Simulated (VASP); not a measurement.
```
CELL_PARAMETERS angstrom
      3.41286     0.00000     0.00000
      0.00000     3.41286     0.00000
      0.00000     0.00000    24.48864
ATOMIC_POSITIONS crystal
  Na 0.00000 0.50000 0.35257
  Na 0.50000 0.00000 0.45065
  Na 0.00000 0.50000 0.54935
  Na 0.50000 0.00000 0.64743
  H  0.00000 0.50000 0.45067
  H  0.50000 0.00000 0.35183
  H  0.00000 0.50000 0.64817
  H  0.50000 0.00000 0.54933
```

Computed with PBE GGA, VASP's PBE PAW potentials (set 64) (plane waves; VASP). Run with PREC = Normal, 400 eV cut-off, 6×6×1 Γ-centred mesh, Gaussian smearing of 0.050 eV, potentials Na_pv H.

Q: What does the run give for the energy per atom (σ→0)?

A: 
energy per atom (σ→0): -2.506 eV/atom

Total energies compare only between runs with the same potentials, cut-off and functional.

The cell is a thin slab with vacuum, built from NaH (rock salt): (100) face.
